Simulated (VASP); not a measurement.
An input for Quantum ESPRESSO's pw.x (written as the equivalent of a VASP run, and not itself run):

```
&CONTROL
  calculation = 'vc-relax'
  pseudo_dir = './pseudo'
  outdir = './out'
  tprnfor = .true.
  tstress = .true.
  nstep = 60
  forc_conv_thr = 0.00078
/
&SYSTEM
  ibrav = 0
  nat = 5
  ntyp = 3
  ecutwfc = 84
  occupations = 'smearing'
  smearing = 'gaussian'
  degauss = 0.003675
  input_dft = 'pbesol'
/
&ELECTRONS
  conv_thr = 7.3e-08
  electron_maxstep = 100
/
&IONS
/
&CELL
/
ATOMIC_SPECIES
  Ba 137.327 Ba.upf
  Ti 47.867 Ti.upf
  O 15.999 O.upf
CELL_PARAMETERS angstrom
     3.9724523    0.0000000    0.0000000
     0.0000000    3.9720275    0.0000000
     0.0000000    0.0000000    4.0651219
ATOMIC_POSITIONS crystal
  Ba   0.0000000  0.0000000  0.0048386
  Ti   0.5000000  0.5000000  0.5223103
  O    0.5000000  0.5000000  0.9750330
  O    0.0000000  0.5000000  0.4864466
  O    0.5000000  0.0000000  0.4877476
K_POINTS automatic
  5 5 5 0 0 0
```

### Question
Translate this input to VASP (INCAR, KPOINTS, POSCAR, choice of POTCAR).

### Answer
This is not unique; one that fits is 
**INCAR**
```
SYSTEM = BaTiO3
PREC = Accurate
ENCUT = 520
EDIFF = 1E-6
NELM = 100
ALGO = Normal
LREAL = .FALSE.
LASPH = .TRUE.
ISMEAR = 0
SIGMA = 0.05
GGA = PS
LMAXMIX = 4
LWAVE = .FALSE.
LCHARG = .FALSE.
IBRION = 2
ISIF = 3
NSW = 60
EDIFFG = -0.02
```

POSCAR:
```
BaTiO3
1
    3.9724522659     0.0000000000     0.0000000000
    0.0000000000     3.9720275073     0.0000000000
    0.0000000000     0.0000000000     4.0651218675
Ba Ti O
1 1 3
Direct
  0.0000000000   0.0000000000   0.0048385729
  0.5000000000   0.5000000000   0.5223102523
  0.5000000000   0.5000000000   0.9750329653
  0.0000000000   0.5000000000   0.4864465601
  0.5000000000   0.0000000000   0.4877476495
```

KPOINTS:
```
K-points
0
G
 5 5 5
```

POTCAR, in this order: Ba_sv Ti_sv O (PBE.64 set). Program: vasp_std.

What does not carry over: the potentials are each code's own (VASP's PAW set, PseudoDojo norm-conserving files in pw.x), so ENCUT and ecutwfc are chosen apart and not converted; conv_thr bounds pw.x's estimated SCF error, while EDIFF bounds the energy change between steps; forc_conv_thr acts on force components and is met together with etot_conv_thr.

The compound is BaTiO3 in a perovskite structure close to the tetragonal one, but slightly orthorhombic (Pmm2): a and b differ a little, as do the heights of the last two O atoms. This run relaxes it. Symmetry was kept, so distortions that lower it aren't found. The start is the result of an earlier pass.
